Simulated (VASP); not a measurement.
A convergence study with VASP on TiCo (CsCl type): one setting is varied, all else stays as given below, so the limit is that of these other settings. The cell's lengths are 1 % over those of the tabulated start and one atom is moved, so it is off equilibrium.

```yaml
crystal:
  lattice:
    - [3.01990, 0.00000, 0.00000]
    - [0.00000, 3.01990, 0.00000]
    - [0.00000, 0.00000, 3.01990]
  atoms:
    - { symbol: Ti, position: [0.00000, 0.00000, 0.00000] }
    - { symbol: Co, position: [0.52007, 0.50000, 0.50000] }
```

These are PBE GGA, VASP's PBE PAW potentials (set 64) (plane waves; VASP 6.6.1) values and carry that method's errors. The tightest run used: 1000 eV cut-off, 14×14×14 Γ-centred mesh, first-order Methfessel-Paxton smearing of 0.10 eV, potentials Ti_sv Co.

**Question.** The settings run are ENCUT = 150; ENCUT = 200; ENCUT = 250; ENCUT = 300; ENCUT = 350; ENCUT = 400; ENCUT = 450; ENCUT = 500; ENCUT = 550; ENCUT = 600; ENCUT = 650; ENCUT = 700; ENCUT = 750; ENCUT = 800; ENCUT = 850; ENCUT = 1000. From which on does the stress (every component) stay within 0.2 GPa of the tightest run?

**Answer.** From ENCUT = 500 on: it is off by 0.03 there and by no more than 0.2 in any finer run, while ENCUT = 450 is off by 0.26.
```csv
setting,E (eV/atom),pressure (GPa),largest force (eV/Å),plane waves,difference judged (GPa)
ENCUT = 150,-5.2684,-382.94,0.556,136,375.02
ENCUT = 200,-7.4105,-83.81,0.034,184,75.86
ENCUT = 250,-7.7734,-15.19,0.225,280,7.21
ENCUT = 300,-7.7903,-8.06,0.219,341,0.08
ENCUT = 350,-7.7897,-8.57,0.218,437,0.58
ENCUT = 400,-7.7923,-8.66,0.221,516,0.67
ENCUT = 450,-7.7952,-8.25,0.220,624,0.26
ENCUT = 500,-7.7961,-8.02,0.220,739,0.03
ENCUT = 550,-7.7961,-8.00,0.220,840,0.02
ENCUT = 600,-7.7960,-8.00,0.220,939,0.02
ENCUT = 650,-7.7961,-8.01,0.220,1064,0.03
ENCUT = 700,-7.7963,-7.98,0.220,1189,0.00
ENCUT = 750,-7.7964,-7.99,0.220,1328,0.01
ENCUT = 800,-7.7964,-7.95,0.220,1452,0.03
ENCUT = 850,-7.7964,-7.95,0.220,1596,0.03
ENCUT = 1000,-7.7964,-7.98,0.220,2000,0.00
```

Left out are rungs that failed or repeat a setting and relaxations that didn't move; long series are thinned to 24 rows.

The compound is TiCo in the CsCl type structure. The cell was not relaxed at this level, it is distorted from the ideal structure. The run is not spin-polarised, so no magnetic state was tried. The electron count is odd and the run is not spin-polarised, which forces a metal.
